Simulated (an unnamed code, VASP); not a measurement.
## TiSeS (1T-TiSSe monolayer) in two plane-wave programs

Wanted: the spread between two codes on one cell, functional and k mesh. Of the first pair: The structure shown is the start of the unnamed-code relaxation below; VASP solves that cell, so the two are compared at the walk's first step.

Method: plane waves, with VASP 6.6.1 beside it; PBE, in the unnamed code.

## Step 1: The starting structure

The cell holds 3 atoms: 1 Se, 1 Ti and 1 S. Its edges and angles: a = 3.475 Å, b = 3.475 Å, c = 30.310 Å, α = 90.0°, β = 90.0°, γ = 120.0°. Vacuum lies along c. The height across the vacuum is the one that the program set for its solve, not the one typed.

## Step 2: unnamed code: relaxation, PBE

The unnamed code runs on its default PAW (the set named soft_2) files.

The two programs are compared at the cell with which this relaxation starts, whose forces are those of its first step.

Input file input.yaml:

```yaml
crystal:
  lattice:
    - [3.475, 0.0, 0.0]
    - [-1.7375, 3.0094382782, 0.0]
    - [0.0, 0.0, 19.2548114519]
  atoms:
    - { symbol: Se, position: [0.6666666667, 0.3333333333, 0.4154805681] }
    - { symbol: Ti, position: [0.0, 0.0, 0.5061870938] }
    - { symbol: S, position: [0.3333333333, 0.6666666667, 0.5845194319] }
  periodic: [true, true, false]
kpoints:
  mp_grid: { grid: [9, 9, 1] }
hamiltonian:
  xc: pbe
scf:
  occupations: { method: fermi_dirac, width: 0.05 }
relax:
  f_tol: 0.01
  max_steps: 90
  cell: {}
```

Launch:

```bash
$ dft run input.yaml --threads 4 --pin off --max-ram 8192MiB --backend cpu --events-out ev --progress --plain --runs-dir out
```

Numbers of over 12 decimals in the logs are rounded to 6 here.

What it wrote:

```text
Warning: crystal.periodic: the lattice vector that does not repeat stood 0.000° off the slab's normal, 19.255 Å along it as the deck builds it. The run solves the slab on a vector along the normal, 30.310 Å long, with every atom where it was (on the deck's vector they left 16.00 Å outside them, and the widest stretch free of ions among them is 1.75 Å). A fractional position that the run reports is one of the run's ce [...]
crystal.periodic: the lattice vector that does not repeat stood 0.000° off the slab's normal, 19.255 Å along it as the deck builds it. The run solves the slab on a vector along the normal, 30.310 Å long, with every atom where it was (on the deck's vector they left 16.00 Å outside them, and the widest stretch free of ions among them is 1.75 Å). A fractional position that the run reports is one of the run's cell, which [...]
Engine: dft, aarch64-unknown-linux-gnu
Pseudopotentials: kind: paw
Pseudopotential: Se, paw, valence charge 16, recommended cutoff 420 eV (normal), Se.paw
Pseudopotential: Ti, paw, valence charge 12, recommended cutoff 420 eV (normal), Ti.paw
Pseudopotential: S, paw, valence charge 6, recommended cutoff 420 eV (normal), S.paw
Functional definition: PBE
  parameter kappa = 0.804
  parameter beta = 0.066725
  exchange = pbe_x(kappa = kappa, mu = beta*pi^2/3)
  correlation = pbe_c(beta = beta)
Crystal: 3 atoms, lattice volume = 316.972 Å³
Basis set: ecut = 420 eV, 6179 PW (Γ), exchange–correlation on 48×48×432 points (8 copies of the dense FFT grid, shifted against one another)
Bands: 21, of which v1, the nominal top of the filled ones, is band 17 counted from 1 (16 counted from 0)
Symmetry: 6 space group operations
Space group: P3m1 (ITA 156), of the structure as read, at distance tolerance 6.8e-5 Å
k-points: 12 of 81 (time reversal used)
Non-local potential: Se, projectors of the file, l = 0: 2, l = 1: 2, l = 2: 3, l = 3: 1
Non-local potential: Ti, projectors of the file, l = 0: 3, l = 1: 2, l = 2: 3, l = 3: 1
Non-local potential: S, projectors of the file, l = 0: 2, l = 1: 2, l = 2: 2
PAW form: soft (Blöchl's): semilocal exchange-correlation on the pseudo side does not see the compensation charge
PAW one-centre angular grid: Se, 590 points (default); XC on 64 Gauss nodes
PAW one-centre angular grid: Ti, 590 points (default); XC on 64 Gauss nodes
PAW one-centre angular grid: S, 110 points (default); XC on 64 Gauss nodes
Initial density: superposition of atomic densities (neutral atoms: chi_scale 0, normalization atom), corrected by the library's trained network
Initial wavefunctions: pseudopotential atomic-orbital guess
Functional: x = pbe(κ = 0.804, μ = 0.219515), c = pbe(β = 0.066725)
SCF iter   1: F=—  HF=-8874.260844 eV  |F-HF|=—  |Δ(HF+E_count)|=         —  Δρ=1.96e-3  dr2=1.70e-1  ethr=1.77e-3  ⟨swp⟩=10.6  Hψ=1610  notcnv=0
[...]
Crystal: 3 atoms, lattice volume = 316.858 Å³
iter 1 solved again at ethr=6.89e-5 eV; its pass at ethr=3.10e-3 eV (dr2=2.34e-2 eV) is discarded
SCF iter   1: F=—  HF=-8874.470281 eV  |F-HF|=—  |Δ(HF+E_count)|=         —  Δρ=1.88e-3  dr2=2.21e-2  ethr=6.89e-5  ⟨swp⟩=2.0  Hψ=1713  notcnv=0
preconditioner: auto → LDOS  [insulator: Δε(μ)=0.367 eV  Ē_g=6.835 eV  σ=0.050 eV  W_gap=0.70  n_scr=18 (ndim 8)  ℏωp=8.3 eV  f_vac=0.776  D(μ)=0.73/eV (n_scr^D=6)  ε∞_Penn≈2.5  β→1.0]
SCF iter   2: F=—  HF=-8874.481438 eV  |F-HF|=—  |Δ(HF+E_count)|=   1.12e-2  Δρ=3.68e-3  dr2=1.44e-1  ethr=6.50e-5  ⟨swp⟩=3.5  Hψ=521  notcnv=0  recentre
SCF iter   3: F=—  HF=-8874.468414 eV  |F-HF|=—  |Δ(HF+E_count)|=   1.30e-2  Δρ=9.78e-4  dr2=8.19e-3  ethr=6.50e-5  ⟨swp⟩=2.9  Hψ=419  notcnv=0
SCF iter   4: F=—  HF=-8874.467674 eV  |F-HF|=—  |Δ(HF+E_count)|=   7.39e-4  Δρ=1.88e-4  dr2=1.07e-4  ethr=2.41e-5  ⟨swp⟩=2.4  Hψ=382  notcnv=0
SCF iter   5: F=—  HF=-8874.467732 eV  |F-HF|=—  |Δ(HF+E_count)|=   5.81e-5  Δρ=4.56e-5  dr2=1.41e-5  ethr=3.14e-7  ⟨swp⟩=3.5  Hψ=518  notcnv=0
SCF iter   6: F=—  HF=-8874.467733 eV  |F-HF|=—  |Δ(HF+E_count)|=   6.25e-8  Δρ=1.68e-5  dr2=5.39e-7  ethr=4.14e-8  ⟨swp⟩=2.9  Hψ=417  notcnv=0
SCF iter   7: F=-8874.467734 eV  HF=-8874.467734 eV  |F-HF|=1.56e-7  |Δ(HF+E_count)|=   1.11e-6  Δρ=3.44e-6  dr2=2.85e-8  ethr=8.82e-10  ⟨swp⟩=6.8  Hψ=1101  notcnv=0
SCF 3 converged in 7 iterations: F = -8874.467734 eV  dr2 = 2.85e-8
relax step   3: F+E_penalty+E_count = -8874.46773382 eV  Δ(F+E_penalty+E_count) = -3.415e-2 eV  max|allowed force component| = 1.720e-1 eV/Å  Δτ_max = 0.0623 Å  P = -0.222 N/m  Ω = 316.858 Å³  energy of the carried Pulay correction = +1.284e-6 eV  fix = [c, alpha, beta]  reactions: c -0.000 N/m  (7 SCF iters, dr2 threshold 3.00e-7 eV, accepted)
[...]
relax step   4: F+E_penalty+E_count = -8874.46930981 eV  Δ(F+E_penalty+E_count) = -1.576e-3 eV  max|allowed force component| = 6.117e-2 eV/Å  Δτ_max = 0.0080 Å  P = -0.035 N/m  Ω = 316.613 Å³  energy of the carried Pulay correction = +4.064e-6 eV  fix = [c, alpha, beta]  reactions: c -0.000 N/m  (6 SCF iters, dr2 threshold 3.00e-7 eV, accepted)
[...]
relax step   5: F+E_penalty+E_count = -8874.46948499 eV  Δ(F+E_penalty+E_count) = -1.752e-4 eV  max|allowed force component| = 4.217e-3 eV/Å  Δτ_max = 0.0035 Å  P = +0.010 N/m  Ω = 316.672 Å³  energy of the carried Pulay correction = +3.392e-6 eV  fix = [c, alpha, beta]  reactions: c +0.000 N/m  (5 SCF iters, dr2 threshold 2.34e-7 eV, accepted)
[...]
relax step   6: F+E_penalty+E_count = -8874.46947996 eV  Δ(F+E_penalty+E_count) = +5.029e-6 eV  max|allowed force component| = 4.218e-3 eV/Å  Δτ_max = 0.0000 Å  P = +0.011 N/m  Ω = 316.672 Å³  fix = [c, alpha, beta]  reactions: c +0.000 N/m  stress off target by 1.13e-2 N/m on what of the cell is left free  SCF on the basis re-selected at this cell (its energy is not comparable with the rows above)  (7 SCF iters)
basis re-selected at this cell: Δ(F+E_penalty+E_count) = +5.029e-6 eV, ΔP = +0.001 N/m vs the last step (what re-selecting the basis moved, of the pressure what is left beyond the Pulay correction that the steps carried, after the strain that the cell walked since its last selection, with what the two solves' SCF thresholds leave and, on support functions, any second-order correction that the steps lacked; it is no m [...]
SCF converged after 7 iterations
Free energy (F): -8874.469480 eV
Harris-Foulkes:  -8874.469480 eV  (|F-HF|=1.40e-10)
Internal energy: -8874.463637 eV  (E = F + TS)
E sigma→0 (E₀):  -8874.466558 eV
Entropy (-TS):   -0.005843 eV (-1.948 meV/atom)
Fermi energy:    -5.455328 eV
--- Per-component energies (eV) ---
  E_band       = -1059.685892
  E_kinetic    = 496.637086
  E_local      = -65146.831993  (includes V_loc(G=0)·N_el)
  E_nonlocal   = -561.123306
  E_hartree    = 32207.309197
  E_xc         = -299.310982
  E_vxc        = -308.180529  (∫ρ·V_xc dr)
  E_paw        = -3557.930287  (= ΣΔE_a)
  E_vpaw       = 45.194943  (= ΣTr[D̂ρ^β])
  E_aug_tail   = -0.000484  (compensation charges beyond the density's cutoff)
  E_ewald      = 27986.787132
  E_smearing   = -0.005843  (= −TS)
  E_closure    = 0.000000  (closes the sum)
  Σ components = -8874.469480   (vs F -8874.469480, Δ=0.00e0)
--- Forces (eV/Å), atoms counted from 1 ---
  atom   1  Se    -0.00000000     0.00000000     0.00281217
  atom   2  Ti    -0.00000000    -0.00000000    -0.00421858
  atom   3  S      0.00000000    -0.00000000     0.00140581
  max |Σ_I F_I| component: 5.99e-7 eV/Å
--- 2D stress c σ (N/m, compression-positive) ---
        0.011342      -0.000000       0.000000
       -0.000000       0.011342       0.000000
        0.000000       0.000000       0.000000
  P = ½ c Tr σ = 0.0113 N/m
--- Relaxed structure (5 steps of the walk, 5 accepted, 1 SCFs on fresh bases) ---
  F+E_penalty+E_count = -8874.46947996 eV   max|allowed force component| = 4.218e-3 eV/Å   (the final SCF, on the basis selected at the relaxed cell)
  cell:  # Å, volume = 316.6722 Å³
    - [3.473357, 0.0, 0]
    - [-1.736678, 3.008015, 0]
    - [0, 0, 30.309623]
  atoms:
    - { symbol: Se, position: [0.666667, 0.333333, 0.268413] }
    - { symbol: Ti, position: [6.208798651068958e-19, 0, 0.322121] }
    - { symbol: S, position: [0.333333, 0.666667, 0.366302] }
```

The job ended after 13 s (4 threads of Arm Neoverse V1, shared host; peak memory 0.59 GiB).

Reading the cycles: dr2 is the Hartree energy of the density residual (eV), the measure of convergence; HF is the Harris–Foulkes estimate of the energy, which meets the free energy F at convergence.

## Step 3: VASP: single point, PBE, start cell, pair 1

The same cell, functional, mesh and smearing now go to VASP, with its own data sets.

Lines of VASP's logs that name or quote its potential files are left out.

Input file INCAR:

```
SYSTEM = TiSeS
PREC = Accurate
ENCUT = 400
EDIFF = 1E-06
NELM = 120
ISMEAR = -1
SIGMA = 0.05
LREAL = .FALSE.
ALGO = Normal
GGA = PE
NBANDS = 18
LASPH = .TRUE.
LORBIT = 11
LWAVE = .FALSE.
LCHARG = .FALSE.
ISIF = 2
LDIPOL = .TRUE.
IDIPOL = 3
DIPOL = 0.5 0.5 0.319
LVHAR = .TRUE.
GGA_COMPAT = .FALSE.
NELMDL = -8
```

Input file POSCAR:

```
TiSeS
1.0
    3.4750000000      0.0000000000      0.0000000000
   -1.7375000000      3.0094380000      0.0000000000
    0.0000000000      0.0000000000     30.3096230000
Se Ti S
1 1 1
Direct
    0.6666666667      0.3333333333      0.2639425769
    0.0000000000      0.0000000000      0.3215657615
    0.3333333333      0.6666666667      0.3713279773
```

Input file KPOINTS:

```
Automatic mesh
0
Gamma
9 9 1
0 0 0
```

The projector-augmented-wave data sets are Se, Ti_sv and S (PBE family, release 64).

Launch:

```bash
$ mpirun -np 1 vasp_std
```

What it wrote:

```text
[banner, memory and clock lines left out]
running    1 mpi-ranks, on    1 nodes
 distrk:  each k-point on    1 cores,    1 groups
 distr:  one band on    1 cores,    1 groups

 POSCAR found type information on POSCAR SeTiS
 POSCAR found :  3 types and       3 ions
 LDA part: xc-table for (Slater+PW92), standard interpolation
 POSCAR, INCAR and KPOINTS ok, starting setup
 FFT: planning ... GRIDC
 FFT: planning ... GRID_SOFT
 FFT: planning ... GRID
 WAVECAR not read
 entering main loop
       N       E                     dE             d eps       ncg     rms          rms(c)
DAV:   1     0.155757189020E+03    0.15576E+03   -0.95489E+03   536   0.821E+02
DAV:   2     0.146707050628E+01   -0.15429E+03   -0.15018E+03   582   0.227E+02
DAV:   3    -0.216359995214E+02   -0.23103E+02   -0.22783E+02   740   0.805E+01
DAV:   4    -0.226293831598E+02   -0.99338E+00   -0.99108E+00   610   0.163E+01
DAV:   5    -0.227021621645E+02   -0.72779E-01   -0.72765E-01   652   0.346E+00
DAV:   6    -0.227029164478E+02   -0.75428E-03   -0.75422E-03   632   0.437E-01
DAV:   7    -0.227029385362E+02   -0.22088E-04   -0.22088E-04   662   0.635E-02
DAV:   8    -0.227029387539E+02   -0.21768E-06   -0.21712E-06   664   0.725E-03    0.126E+01
DAV:   9    -0.212528561773E+02    0.14501E+01   -0.45492E+01   524   0.456E+01    0.149E+01
DAV:  10    -0.195670682286E+02    0.16858E+01   -0.42183E+01   572   0.404E+01    0.643E+00
DAV:  11    -0.189195664711E+02    0.64750E+00   -0.47202E+00   462   0.159E+01    0.198E+00
DAV:  12    -0.189159610773E+02    0.36054E-02   -0.16675E-01   528   0.286E+00    0.154E+00
DAV:  13    -0.188869005675E+02    0.29061E-01   -0.14483E-01   528   0.258E+00    0.463E-01
DAV:  14    -0.188899247240E+02   -0.30242E-02   -0.24194E-02   496   0.119E+00    0.553E-01
[...]
DAV:  22    -0.188851332449E+02   -0.31157E-04   -0.70423E-06   480   0.175E-02    0.433E-03
DAV:  23    -0.188851888210E+02   -0.55576E-04   -0.30125E-06   470   0.676E-03    0.164E-03
DAV:  24    -0.188851949075E+02   -0.60865E-05   -0.19465E-07   344   0.285E-03    0.174E-03
DAV:  25    -0.188852136875E+02   -0.18780E-04   -0.79390E-07   392   0.346E-03    0.624E-04
DAV:  26    -0.188852179187E+02   -0.42312E-05   -0.10008E-07   352   0.137E-03    0.500E-04
DAV:  27    -0.188852235330E+02   -0.56143E-05   -0.23568E-07   380   0.148E-03    0.526E-04
DAV:  28    -0.188852251030E+02   -0.15699E-05   -0.53257E-08   318   0.131E-03    0.265E-04
DAV:  29    -0.188852260547E+02   -0.95176E-06   -0.16459E-08   276   0.601E-04
   1 F= -.18885226E+02 E0= -.18879555E+02  d E =-.113430E-01
```

Hardware: 1 MPI rank of Intel Xeon Platinum 8375C at 2.90GHz (Ice Lake), shared host.

(Part 1 of 2 ends here.)

[Lines on the potential files, build, host, timing and source positions are cut from VASP's logs without a mark.]

[Logs are printed without paths, hosts, clocks, repeated set-up lines and the standing remarks that a program may print on its own settings, such as how far it seeks lower states.]

[Hosts, paths, dates, database ids (printed as entryN), source tags and the programs' standing remarks are cut or masked in the printed files.]

[VASP runs that did not converge can be left out without a line of their own.]
